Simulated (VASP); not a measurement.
A convergence study with VASP on CsPbBr₃ (cubic perovskite): one setting is varied, all else stays as given below, so the limit is that of these other settings. ε∞ is the independent-particle value.

```yaml
crystal:
  lattice:
    - [5.87000, 0.00000, 0.00000]
    - [0.00000, 5.87000, 0.00000]
    - [0.00000, 0.00000, 5.87000]
  atoms:
    - { symbol: Cs, position: [0.00000, 0.00000, 0.00000] }
    - { symbol: Pb, position: [0.50000, 0.50000, 0.50000] }
    - { symbol: Br, position: [0.50000, 0.00000, 0.50000] }
    - { symbol: Br, position: [0.00000, 0.50000, 0.50000] }
    - { symbol: Br, position: [0.50000, 0.50000, 0.00000] }
```

Computed with PBE GGA, VASP's PBE PAW potentials (set 64) (plane waves; VASP). The tightest run used: 550 eV cut-off, 3×3×3 Γ-centred mesh, Gaussian smearing of 0.050 eV, potentials Cs_sv Pb_d Br.

| setting | mean ε∞ | bands |
|---|---|---|
| NBANDS = 23 | 1.57 | 23 |
| NBANDS = 24 | 2.04 | 24 |
| NBANDS = 26 | 2.45 | 26 |
| NBANDS = 30 | 2.86 | 30 |

Task: These are the cheaper rows. Estimate the results at NBANDS = 150, and how far the last row shown lies from them.

Result: 
```csv
quantity,tightest run,last row shown is off by
mean ε∞,3.64,-0.78
```

The compound is CsPbBr3 in the cubic perovskite structure, the ideal cubic form; the compound distorts at low or room temperature. The cell was not relaxed at this level.
